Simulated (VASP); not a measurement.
Computed with LDA (Ceperley-Alder, Perdew-Zunger), VASP's LDA PAW potentials (set 64) (plane waves; VASP).

The input files of a VASP run:

POSCAR:
```
FePt
1
    2.5250703371     0.0000000000    -0.0000000000
    0.0000000000     2.5250703371    -0.0000000000
   -0.0000000000    -0.0000000000     3.4510999921
Fe Pt
1 1
Direct
  0.0000000000   0.0000000000   0.0000000000
  0.5000000000   0.5000000000   0.5000000000
```

### INCAR
```
SYSTEM = FePt
PREC = Accurate
ENCUT = 500
EDIFF = 1E-6
NELM = 100
ALGO = Normal
LREAL = .FALSE.
LASPH = .TRUE.
ISMEAR = 1
SIGMA = 0.1
LMAXMIX = 6
ISPIN = 2
MAGMOM = 2.7 0.3
LORBIT = 10
LWAVE = .FALSE.
LCHARG = .FALSE.
IBRION = 2
ISIF = 3
NSW = 40
EDIFFG = -0.02
PSTRESS = 450
```

File KPOINTS:
```
kpoints
0
G
  14 14 11
0 0 0
```

POTCAR, in this order: Fe Pt (LDA.64 set). Program: vasp_std.

Unless said otherwise, spin-orbit coupling is left out, though it shifts the bands of the heavy elements here.

Question: Predict the energy per atom (σ→0), cell moment, band gap (on the k-mesh).

Answer: 
| Property | Result |
|---|---|
| energy per atom (σ→0) | -8.215 eV/atom |
| cell moment | 0.10 μB |
| band gap (on the k-mesh) | none (metal, semimetal or under 0.01 eV) |

OSZICAR:
```
...
       N       E                     dE             d eps       ncg     rms          rms(c)
DAV:   1    -0.164315914717E+02    0.10915E-01   -0.11401E-02 14003   0.145E+00    0.182E-01
DAV:   2    -0.164311137458E+02    0.47773E-03   -0.10042E-03 16392   0.387E-01    0.103E-01
DAV:   3    -0.164311877926E+02   -0.74047E-04   -0.46816E-04 15852   0.622E-01    0.104E-01
DAV:   4    -0.164310591059E+02    0.12869E-03   -0.24327E-04 16465   0.452E-01    0.354E-02
DAV:   5    -0.164310543216E+02    0.47843E-05   -0.99659E-06 19680   0.423E-02    0.763E-03
DAV:   6    -0.164310543124E+02    0.91868E-08   -0.20902E-07  7453   0.800E-03
   3 F= -.10247448E+02 E0= -.10247279E+02  d E =-.118591E-04  mag=     0.0959
```

The compound is FePt in the L1_0 structure. This run relaxes it under an external pressure of 45 GPa, so F and E0 in the last line of OSZICAR include the pressure-volume term, which the energy per atom leaves out. The moment has all but collapsed from its high-spin start; a remainder this small may not be converged and is best read as close to zero. With one Fe atom in the cell, antiferromagnetic order between Fe atoms wasn't tried. Symmetry was kept, so distortions that lower it aren't found.
